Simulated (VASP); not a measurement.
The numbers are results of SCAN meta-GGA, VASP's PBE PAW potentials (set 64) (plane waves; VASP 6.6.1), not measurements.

VASP input:

INCAR:
```
SYSTEM=K2S
PREC=Accurate; ENCUT=520; LREAL=.FALSE.
LASPH=.TRUE.
EDIFF=1E-6; NELM=100; ALGO=Normal
LMIXTAU=.TRUE.
ISMEAR=0; SIGMA=0.05
METAGGA=SCAN
IBRION=2; NSW=60; ISIF=3
EDIFFG=-0.02
LWAVE=.FALSE.; LCHARG=.FALSE.
```

**POSCAR**
```
K2S
1.0
  0.0000000000   3.6851217583   3.6851217583
  3.6851217583   0.0000000000   3.6851217583
  3.6851217583   3.6851217583   0.0000000000
K S
2 1
direct
  0.2500000000   0.2500000000   0.2500000000
  0.7500000000   0.7500000000   0.7500000000
  1.0000000000   0.0000000000   0.0000000000
```

KPOINTS:
```
Automatic mesh
0
Gamma
5 5 5
0 0 0
```

POTCAR, in this order: K_sv S (PBE.64 set). Program: vasp_std.

Output

OSZICAR:
```
       N       E                     dE             d eps       ncg     rms          rms(c)
DAV:   1     0.132269372921E+03    0.13227E+03   -0.11653E+04   320   0.134E+03
DAV:   2    -0.227877011053E+02   -0.15506E+03   -0.15178E+03   352   0.359E+02
DAV:   3    -0.367245325673E+02   -0.13937E+02   -0.13908E+02   608   0.828E+01
DAV:   4    -0.370838551697E+02   -0.35932E+00   -0.35918E+00   464   0.127E+01
DAV:   5    -0.371009180889E+02   -0.17063E-01   -0.17063E-01   536   0.178E+00    0.507E+00
DAV:   6    -0.314637081334E+02    0.56372E+01   -0.52052E+00   488   0.198E+01    0.414E+00
DAV:   7    -0.296403539425E+02    0.18234E+01   -0.10380E+00   400   0.912E+00    0.320E+00
DAV:   8    -0.297155475148E+02   -0.75194E-01   -0.61295E-01   320   0.689E+00    0.228E+00
DAV:   9    -0.296944773189E+02    0.21070E-01   -0.71293E-01   320   0.683E+00    0.144E+00
DAV:  10    -0.299982476883E+02   -0.30377E+00   -0.54556E-01   320   0.584E+00    0.254E-01
DAV:  11    -0.300787162746E+02   -0.80469E-01   -0.10676E-01   320   0.289E+00    0.277E-01
DAV:  12    -0.300627517040E+02    0.15965E-01   -0.31757E-02   328   0.222E+00    0.654E-02
DAV:  13    -0.300738930384E+02   -0.11141E-01   -0.34983E-02   320   0.237E+00    0.150E-01
DAV:  14    -0.300803921355E+02   -0.64991E-02   -0.80843E-03   320   0.103E+00    0.570E-02
DAV:  15    -0.300804049244E+02   -0.12789E-04   -0.59486E-04   432   0.263E-01    0.242E-02
DAV:  16    -0.300816458542E+02   -0.12409E-02   -0.35604E-03   328   0.795E-01    0.125E-02
DAV:  17    -0.300821141391E+02   -0.46828E-03   -0.39911E-04   368   0.252E-01    0.186E-02
DAV:  18    -0.300822087119E+02   -0.94573E-04   -0.21507E-04   352   0.215E-01    0.183E-02
DAV:  19    -0.300822764183E+02   -0.67706E-04   -0.39075E-05   368   0.794E-02    0.986E-03
DAV:  20    -0.300822850937E+02   -0.86755E-05   -0.19185E-05   368   0.602E-02    0.487E-03
DAV:  21    -0.300822869255E+02   -0.18318E-05   -0.52204E-06   320   0.289E-02    0.226E-03
DAV:  22    -0.300822868010E+02    0.12450E-06   -0.26975E-06   288   0.181E-02
   1 F= -.30082287E+02 E0= -.30082287E+02  d E =-.300823E+02
       N       E                     dE             d eps       ncg     rms          rms(c)
DAV:   1    -0.300840944582E+02   -0.18075E-02   -0.47996E-02   336   0.235E+00    0.258E-01
DAV:   2    -0.300828308669E+02    0.12636E-02   -0.40639E-03   472   0.574E-01    0.122E-01
DAV:   3    -0.300824399071E+02    0.39096E-03   -0.15023E-03   544   0.334E-01    0.627E-02
DAV:   4    -0.300824314854E+02    0.84217E-05   -0.26315E-04   320   0.234E-01    0.370E-02
DAV:   5    -0.300824857922E+02   -0.54307E-04   -0.36711E-04   320   0.279E-01    0.152E-02
DAV:   6    -0.300824202919E+02    0.65500E-04   -0.58455E-04   320   0.358E-01    0.428E-03
DAV:   7    -0.300824488292E+02   -0.28537E-04   -0.26456E-04   320   0.251E-01    0.441E-03
DAV:   8    -0.300824443783E+02    0.44508E-05   -0.15876E-05   432   0.366E-02    0.395E-03
DAV:   9    -0.300824455553E+02   -0.11770E-05   -0.21444E-06   256   0.132E-02    0.311E-03
DAV:  10    -0.300824443554E+02    0.12000E-05   -0.13223E-06   264   0.166E-02    0.192E-03
DAV:  11    -0.300824449149E+02   -0.55957E-06   -0.19877E-06   256   0.169E-02
   2 F= -.30082445E+02 E0= -.30082445E+02  d E =-.158114E-03
```

### OUTCAR
```
------------------------ aborting loop because EDIFF is reached ----------------------------------------
  FORCE on cell =-STRESS in cart. coord.  units (eV):
  Direction    XX          YY          ZZ          XY          YZ          ZX
  --------------------------------------------------------------------------------------
  Total        0.0236114      0.0236114      0.0236114      0.0000000     -0.0000000     -0.0000000
  in kB        0.3766210      0.3766210      0.3766210      0.0000000     -0.0000000     -0.0000000
  external PRESSURE =       0.3766210 kB  Pullay stress =       0.0000000 kB
  volume of cell :      100.44
      direct lattice vectors                 reciprocal lattice vectors
     0.000000000  3.689484579  3.689484579    -0.135520285  0.135520285  0.135520285
     3.689484579 -0.000000000  3.689484579     0.135520285 -0.135520285  0.135520285
     3.689484579  3.689484579 -0.000000000     0.135520285  0.135520285 -0.135520285
 POSITION                                       TOTAL-FORCE (eV/Angst)
 -----------------------------------------------------------------------------------
      1.84474      1.84474      1.84474        -0.000000     -0.000000     -0.000000
      5.53423      5.53423      5.53423         0.000000      0.000000      0.000000
      3.68948      7.37897      3.68948         0.000000      0.000000      0.000000
 -----------------------------------------------------------------------------------
    total drift:                               -0.000000     -0.000000      0.000000
  FREE ENERGIE OF THE ION-ELECTRON SYSTEM (eV)
  ---------------------------------------------------
  free  energy   TOTEN  =       -30.0824449149 eV

  energy  without entropy=      -30.0824449149  energy(sigma->0) =      -30.08244491

 reached required accuracy - stopping structural energy minimisation
```
(Selected blocks of OUTCAR.)

### CONTCAR
```
K2S
   1.00000000000000
     0.0000000000000000    3.6894845787160668    3.6894845787160668
     3.6894845787160668   -0.0000000000000000    3.6894845787160668
     3.6894845787160668    3.6894845787160668   -0.0000000000000000
  K               S
     2     1
Direct
     0.2500000000000000    0.2500000000000000    0.2500000000000000
     0.7500000000000000    0.7500000000000000    0.7500000000000000
     1.0000000000000000    0.0000000000000000    1.0000000000000000
```

The compound is K2S in the antifluorite structure. This run relaxes it. Symmetry was kept, so distortions that lower it aren't found. The start is the result of an earlier pass.
